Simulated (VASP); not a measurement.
# NbTeS in VASP: notebook

Runs on NbTeS. Level: PBE+D3(BJ). Tasks: single point.

All numbers are computed with VASP 6.6.1; they aren't measurements. Logs are shortened: lines on timing, memory, paths and dates and some standing lists are left out, and cuts for length are marked.

### 1 Starting point

The cell holds a slab with vacuum, 3 atoms: a = 3.488 Å, b = 3.488 Å, c = 32.000 Å, α = 90.00°, β = 90.00°, γ = 120.00°.

The cell was built by a generator and needn't be a form met in nature.

### 2 Single point, PBE+D3(BJ)

INCAR

```
SYSTEM = NbTeS
PREC = Accurate
ENCUT = 520
EDIFF = 1E-6
ISMEAR = 0
SIGMA = 0.1
LREAL = .False.
LASPH = .True.
NELM = 60
ALGO = Fast
ISIF = 2
LWAVE = .False.
LCHARG = .False.
LDIPOL = .True.
IDIPOL = 3
DIPOL = 0.5 0.5 0.500
GGA = PE
IVDW = 12
NBANDS = 20
```

KPOINTS

```
Automatic mesh
0
Gamma
  15 15 1
  0 0 0
```

POSCAR

```
NbTeS
1.0
    3.4877320497      0.0000000000      0.0000000000
   -1.7438660248      3.0204645567      0.0000000000
    0.0000000000      0.0000000000     32.0000000000
Nb S Te
1 1 1
Direct
    0.0000000000      0.0000000000      0.5057028446
    0.3333333333      0.6666666667      0.5499261697
    0.3333333333      0.6666666667      0.4443709857
```

Potentials or basis: VASP PAW PBE potentials, release 64 (Nb_sv, S, Te).

Launch:

```bash
$ cat potpaw_PBE.64/Nb_sv/POTCAR potpaw_PBE.64/S/POTCAR potpaw_PBE.64/Te/POTCAR > POTCAR
$ mpirun -np 1 vasp_std > vasp.out
```

OUTCAR:

```text
SYSTEM = NbTeS
   PREC = Accurate
   ENCUT = 520
   EDIFF = 1E-6
   ISMEAR = 0
   LREAL = .False.
   LASPH = .True.
   NELM = 60
   ISIF = 2
   GGA = PE
   IVDW = 12
 IVDW          = 12

 ion  position               nearest neighbor table
   1  0.000  0.000  0.506-   2 2.46   2 2.46   2 2.46   3 2.81   3 2.81   3 2.81
   2  0.333  0.667  0.550-   1 2.46   1 2.46   1 2.46
   3  0.333  0.667  0.444-   1 2.81   1 2.81   1 2.81

  LATTYP: Found a hexagonal cell.
 ALAT       =     3.4877320497
 C/A-ratio  =     9.1750167570

  Lattice vectors:

 A1 = (   3.4877320497,   0.0000000000,   0.0000000000)
 A2 = (  -1.7438660248,   3.0204645567,   0.0000000000)
 A3 = (   0.0000000000,   0.0000000000,  32.0000000000)

Analysis of symmetry for initial positions (statically):
=====================================================================
 Subroutine PRICEL returns:
 Original cell was already a primitive cell.

 Routine SETGRP: Setting up the symmetry group for a
 hexagonal supercell.

 Subroutine GETGRP returns: Found  6 space group operations
 (whereof  6 operations were pure point group operations)
 out of a pool of 24 trial point group operations.

The static configuration has the point symmetry C_3v.

Analysis of symmetry for dynamics (positions and initial velocities):
=====================================================================
 Subroutine PRICEL returns:
 Original cell was already a primitive cell.

 Routine SETGRP: Setting up the symmetry group for a
 hexagonal supercell.

 Subroutine GETGRP returns: Found  6 space group operations
 (whereof  6 operations were pure point group operations)
 out of a pool of 24 trial point group operations.

The dynamic configuration has the point symmetry C_3v.

 Subroutine INISYM returns: Found  6 space group operations
 (whereof  6 operations are pure point group operations),
 and found     1 'primitive' translations

----------------------------------------------------------------------------------------

                                     Primitive cell

  volume of cell :     337.1063

  direct lattice vectors                    reciprocal lattice vectors
     3.487732050  0.000000000  0.000000000     0.286719274  0.165537450  0.000000000
    -1.743866025  3.020464557  0.000000000     0.000000000  0.331074900  0.000000000
     0.000000000  0.000000000 32.000000000     0.000000000  0.000000000  0.031250000

  length of vectors
     3.487732050  3.487732050 32.000000000     0.331074900  0.331074900  0.031250000

  position of ions in fractional coordinates (direct lattice)
     0.000000000  0.000000000  0.505702845
     0.333333333  0.666666667  0.549926170
     0.333333333  0.666666667  0.444370986

  ion indices of the primitive-cell ions
   primitive index   ion index
                 1           1
                 2           2
                 3           3

----------------------------------------------------------------------------------------

 KPOINTS: Automatic mesh

Automatic generation of k-mesh.
 Grid dimensions read from file:
 generate k-points for:   15   15    1

 Generating k-lattice:

  Cartesian coordinates                     Fractional coordinates (reciprocal lattice)
     0.019114618  0.011035830  0.000000000     0.066666667  0.000000000  0.000000000
     0.000000000  0.022071660  0.000000000     0.000000000  0.066666667  0.000000000
     0.000000000  0.000000000  0.031250000     0.000000000  0.000000000  1.000000000

  Length of vectors
     0.022071660  0.022071660  0.031250000

  Shift w.r.t. Gamma in fractional coordinates (k-lattice)
     0.000000000  0.000000000  0.000000000

 Subroutine IBZKPT returns following result:
 ===========================================

 Found     27 irreducible k-points:

 Following reciprocal coordinates:
            Coordinates               Weight
  0.000000  0.000000  0.000000      1.000000
  0.066667  0.000000  0.000000      6.000000
  0.133333  0.000000  0.000000      6.000000
  0.200000  0.000000  0.000000      6.000000
  0.266667  0.000000  0.000000      6.000000
  0.333333  0.000000  0.000000      6.000000
[... 16 lines left out ...]
  0.333333  0.200000  0.000000     12.000000
  0.400000  0.200000  0.000000      6.000000
 [... further k-points ...]
   k-points           NKPTS =     27   k-points in BZ     NKDIM =     27   number of bands    NBANDS=     20
   number of dos      NEDOS =    301   number of ions     NIONS =      3
   total plane-waves  NPLWV = 188160
   dimension x,y,z NGX =    28 NGY =   28 NGZ =  240
   dimension x,y,z NGXF=    56 NGYF=   56 NGZF=  480
   ions per type =               1   1   1
   NGX,Y,Z   is equivalent  to a cutoff of  13.35, 13.35, 12.47 a.u.
   NGXF,Y,Z  is equivalent  to a cutoff of  26.69, 26.69, 24.94 a.u.
 SYSTEM =  NbTeS
   PREC   = accura    normal or accurate (medium, high low for compatibility)
   ISTART =      0    job   : 0-new  1-cont  2-samecut
   ICHARG =      2    charge: 1-file 2-atom 10-const
   ISPIN  =      1    spin polarized calculation?
   LNONCOLLINEAR =      F non collinear calculations
   LSORBIT =      F    spin-orbit coupling
   LASPH  =      T    aspherical Exc in radial PAW
   ENCUT  =  520.0 eV  38.22 Ry    6.18 a.u.   6.48  6.48 59.50*2*pi/ulx,y,z
   NELM   =     60;   NELMIN=  2; NELMDL= -5     # of ELM steps
   EDIFF  = 0.1E-05   stopping-criterion for ELM
   LREAL  =      F    real-space projection
   EDIFFG = 0.1E-04   stopping-criterion for IOM
   NSW    =      0    number of steps for IOM
   IBRION =     -1    ionic relax: 0-MD 1-quasi-New 2-CG
   NFREE  =      0    steps in history (QN), initial steepest desc. (CG)
   ISIF   =      2    stress and relaxation
   ISYM   =      2    0-nonsym 1-usesym 2-fastsym
   POTIM  = 0.5000    time-step for ionic-motion
   TEBEG  =    0.0;   TEEND  =   0.0 temperature during run
   PSTRESS=    0.0 pullay stress
   NELECT =      25.0000    total number of electrons
   NUPDOWN=      -1.0000    fix difference up-down
   EMIN   =  10.00;   EMAX   =-10.00  energy-range for DOS
   EFERMI =   0.00;   METHOD = LEGACY
   ISMEAR =     0;   SIGMA  =   0.10  broadening in eV -4-tet -1-fermi 0-gaus
   EFERMI_NEDOS =   21; number of points for ismear=-14 and -15
   IALGO  =     68    algorithm
   IMIX   =      4    mixing-type and parameters
     AMIX     =   0.40;   BMIX     =  1.00
     AMIX_MAG =   1.60;   BMIX_MAG =  1.00
  volume/ion in A,a.u.               =     112.37       758.30
  Fermi-wavevector in a.u.,A,eV,Ry     =   0.687806  1.299765  6.436603  0.473077
  Thomas-Fermi vector in A             =   1.768426
   LORBIT       =      0    0 simple, 1 ext, 2 COOP (PROOUT), +10 PAW based schemes
   GGA     = PE    functional components
   LHFCALC =     F    Hartree Fock is set to
   AEXX    =    0.0000 exact exchange contribution
   IVDW    =    12    specifies the selected vdW correction
   LEPSILON=     F    determine dielectric tensor
   LRPA    =     F    only Hartree local field effects (RPA)
 non-spin polarized calculation
 RMM-DIIS sequential band-by-band and
 Gauss-broadening in eV      SIGMA  =   0.10
  energy-cutoff  :      520.00
  volume of cell :      337.11
 maximum number of plane-waves:      9155
 NGX is ok and might be reduce to    28
   NGX = 13   NGY = 13   NGZ =119

 number of electron      24.9999999 magnetization

 dipolmoment           0.000000      0.000000      0.037002 electrons x Angstroem

 Free energy of the ion-electron system (eV)
  ---------------------------------------------------
  ext. energy  EPLUGINS =         0.00000000
  ---------------------------------------------------
  free energy    TOTEN  =       -19.67745052 eV

  energy without entropy =      -19.65545383  energy(sigma->0) =      -19.66645217

 E-fermi :  -2.6785     XC(G=0):  -2.4818

 val. band max:       -2.7162181234   @ k =   0.3333   0.1333   0.0000
 cond. band min:      -2.6725013775   @ k =   0.2000   0.1333   0.0000
 fundamental gap:      0.0437167459
 Fermi energy:        -2.6784730783

 k-point     1 :       0.0000    0.0000    0.0000
  band No.  band energies     occupation
      1     -57.7398      2.00000
      2     -33.8431      2.00000
      3     -33.7204      2.00000
      4     -33.7204      2.00000
      5     -15.9943      2.00000
      6     -14.5848      2.00000
[... 12 lines left out ...]
     19       2.2688      0.00000
     20       2.5712      0.00000

 k-point     2 :       0.0667    0.0000    0.0000
  band No.  band energies     occupation
      1     -57.7389      2.00000
      2     -33.8409      2.00000
      3     -33.7310      2.00000
      4     -33.7228      2.00000
      5     -15.9509      2.00000
      6     -14.5439      2.00000
[... 12 lines left out ...]
     19       2.4216      0.00000
     20       2.6166      0.00000

 k-point     3 :       0.1333    0.0000    0.0000
  band No.  band energies     occupation
      1     -57.7365      2.00000
      2     -33.8348      2.00000
      3     -33.7608      2.00000
      4     -33.7295      2.00000
      5     -15.8286      2.00000
      6     -14.4203      2.00000
[... 12 lines left out ...]
     19       2.6853      0.00000
     20       2.7957      0.00000

 k-point     4 :       0.2000    0.0000    0.0000
  band No.  band energies     occupation
      1     -57.7329      2.00000
      2     -33.8268      2.00000
      3     -33.8036      2.00000
      4     -33.7395      2.00000
      5     -15.6505      2.00000
      6     -14.2128      2.00000
[... 429 lines left out ...]
 k-point    23 :       0.3333    0.2000    0.0000
  band No.  band energies     occupation
      1     -57.7192      2.00000
      2     -33.9298      2.00000
      3     -33.8210      2.00000
      4     -33.7892      2.00000
      5     -15.0059      2.00000
      6     -12.9185      2.00000
[... 12 lines left out ...]
     19       4.5947      0.00000
     20       5.1080      0.00000

 k-point    24 :       0.4000    0.2000    0.0000
  band No.  band energies     occupation
      1     -57.7185      2.00000
      2     -33.9346      2.00000
      3     -33.8264      2.00000
      4     -33.7874      2.00000
      5     -14.9756      2.00000
      6     -12.8166      2.00000
[... 12 lines left out ...]
     19       4.5909      0.00000
     20       5.1938      0.00000

 [... further k-points ...]

------------------------ aborting loop because EDIFF is reached ----------------------------------------

 vacuum level on the upper side and lower side of the slab       (xc-potential included)         0.103        -0.533

 Edisp (eV)   -1.04011

 E8    (eV) :    -0.4892

  FORCE on cell =-STRESS in cart. coord.  units (eV):
  Direction    XX          YY          ZZ          XY          YZ          ZX
  --------------------------------------------------------------------------------------
  -------------------------------------------------------------------------------------
  Total      -0.10318    -0.10318    -0.06365    -0.00000     0.00000     0.00000
  in kB      -0.49038    -0.49038    -0.30250    -0.00000     0.00000     0.00000
  external pressure =       -0.43 kB  Pullay stress =        0.00 kB

 VOLUME and BASIS-vectors are now :
 -----------------------------------------------------------------------------
  energy-cutoff  :      520.00
  volume of cell :      337.11
      direct lattice vectors                 reciprocal lattice vectors
     3.487732050  0.000000000  0.000000000     0.286719274  0.165537450  0.000000000
    -1.743866025  3.020464557  0.000000000     0.000000000  0.331074900  0.000000000
     0.000000000  0.000000000 32.000000000     0.000000000  0.000000000  0.031250000

 POSITION                                       TOTAL-FORCE (eV/Angst)
 -----------------------------------------------------------------------------------
      0.00000      0.00000     16.18249         0.000000     -0.000000      0.018239
     -0.00000      2.01364     17.59764        -0.000000     -0.000000     -0.021676
     -0.00000      2.01364     14.21987        -0.000000      0.000000      0.003437
 -----------------------------------------------------------------------------------
    total drift:                                0.000000     -0.000000     -0.000368

  FREE ENERGIE OF THE ION-ELECTRON SYSTEM (eV)
  ---------------------------------------------------
  free  energy   TOTEN  =       -20.7175608407 eV

  energy  without entropy=      -20.6955641535  energy(sigma->0) =      -20.70656250

 vacuum level on the upper side and lower side of the slab         2.649         2.003
```

Run time: 9.9 min. Hardware: 1 thread of Intel Xeon Platinum 8375C at 2.90GHz (Ice Lake), shared host; peak memory 0.59 GiB.

What came out:

| Property | Result |
| --- | --- |
| Free energy | -20.7176 eV |
| Largest force | 0.022 eV/Å |
| Band gap on the k mesh | none (metal or under the smearing width) |
| Dispersion energy per atom | -0.347 eV |

Forces in eV/Å, atoms in the order of the input:
```
Nb   0.000  0.000  0.018
S    0.000  0.000 -0.022
Te   0.000  0.000  0.003
```

Levels at points of the mesh, in eV from the Fermi level:
| k point | band 10 | band 11 | band 12 | band 13 | band 14 | band 15 |
| --- | --- | --- | --- | --- | --- | --- |
| (0.00, 0.00, 0.00) | -2.05 | -0.42 | -0.42 | 0.85 | 2.87 | 2.87 |

Spin-orbit coupling is left out, which matters for the levels of Te.

### 3 Single point, PBE+D3(BJ)

INCAR

```
ALGO = Fast
DIPOL = 0.5 0.5 0.500
EDIFF = 1E-6
ENCUT = 520
GGA = PE
IDIPOL = 3
ISIF = 2
ISMEAR = 0
IVDW = 12
LASPH = T
LCHARG = F
LDIPOL = T
LREAL = F
LWAVE = F
NBANDS = 20
NELM = 60
PREC = Accurate
SIGMA = 0.1
```

KPOINTS

```
k-points
0
Gamma
  15 15 1
```

POSCAR

```
NbTeS
1.0
    3.4882744313      0.0000000000      0.0000000000
   -1.7441372156      3.0209342728      0.0000000000
    0.0000000000      0.0000000000     32.0000000000
Nb S Te
1 1 1
Direct
    0.0000000000      0.0000000000      0.5057405289
    0.3333333333      0.6666666667      0.5498740074
    0.3333333333      0.6666666667      0.4443854637
```

Potentials or basis: VASP PAW PBE potentials, release 64 (Nb_sv, S, Te).

Launch:

```bash
$ cat potpaw_PBE.64/Nb_sv/POTCAR potpaw_PBE.64/S/POTCAR potpaw_PBE.64/Te/POTCAR > POTCAR
$ mpirun -np 1 vasp_std > vasp.out
```

It took 11 min on 1 thread of Intel Xeon Platinum 8375C at 2.90GHz (Ice Lake), shared host; peak memory 0.58 GiB.

Results (log left out):

```
Free energy                : -20.7176 eV
Largest force              : 0.014 eV/Å
Band gap on the k mesh     : none (metal or under the smearing width)
Dispersion energy per atom : -0.347 eV
```

Forces on the atoms (eV/Å):
```
Nb   0.000  0.000 -0.014
S    0.000  0.000  0.006
Te   0.000  0.000  0.008
```

Levels at points of the mesh, in eV from the Fermi level:
```
           k point  band 9  band 10  band 11  band 12  band 13  band 14  band 15  band 16
(0.00, 0.00, 0.00)   -2.80    -2.05    -0.42    -0.42     0.86     2.88     2.88     3.45
```

### 4 Single point, PBE+D3(BJ) (the clean substrate in the cell of the map)

INCAR

```
PREC = Accurate
ENCUT = 520
EDIFF = 1E-6
ISMEAR = 0
SIGMA = 0.1
LREAL = F
LASPH = T
NELM = 80
ALGO = Fast
ISIF = 2
LWAVE = F
LCHARG = F
LDIPOL = T
IDIPOL = 3
DIPOL = 0.5 0.5 0.284
GGA = PE
IVDW = 12
NBANDS = 20
```

KPOINTS

```
regular mesh
0
Gamma
  9 9 1
```

POSCAR

```
NbTeS
1.0
    3.4877320497      0.0000000000      0.0000000000
   -1.7438660248      3.0204645567      0.0000000000
    0.0000000000      0.0000000000     20.3777658882
Nb S Te
1 1 1
Direct
    0.0000000000      0.0000000000      0.2926041802
    0.3333333333      0.6666666667      0.3620497914
    0.3333333333      0.6666666667      0.1962923719
```

Launch:

```bash
$ cat potpaw_PBE.64/Nb_sv/POTCAR potpaw_PBE.64/S/POTCAR potpaw_PBE.64/Te/POTCAR > POTCAR
$ mpirun -np 1 vasp_std > vasp.out
```

Wall time 2.9 min (1 thread of Intel Xeon Platinum 8375C at 2.90GHz (Ice Lake), shared host); peak memory 0.38 GiB.

It converged, with:

```yaml
Free_energy: -20.7183 eV
Largest_force: 0.039 eV/Å
Band_gap_on_the_k_mesh: none (metal or under the smearing width)
Dispersion_energy_per_atom: -0.347 eV
```

Forces in eV/Å, atoms in the order of the input:
```
Nb   0.000  0.000  0.032
S    0.000  0.000 -0.039
Te   0.000  0.000  0.007
```

Levels at points of the mesh, in eV from the Fermi level:
```
           k point  band 10  band 11  band 12  band 13  band 14  band 15
(0.00, 0.00, 0.00)    -2.06    -0.43    -0.43     0.83     2.86     2.86
```

### 5 Overview

```tsv
cell	k mesh	gap on the mesh (eV)	largest force (eV/Å)
P3m1, 112.37 Å³/atom	15 × 15 × 1	none	0.02
P3m1, 112.4 Å³/atom	15 × 15 × 1	none	0.01
the clean substrate in the cell of the map	9 × 9 × 1	none	0.04
```

Alike in all rows: task single point; level PBE+D3(BJ); potentials or basis VASP PAW PBE potentials, release 64 (Nb_sv, S, Te); no spin polarisation; cutoff (eV) 520; smearing gaussian 0.1 eV.

Absolute energies hang on the potentials; compare differences alone.
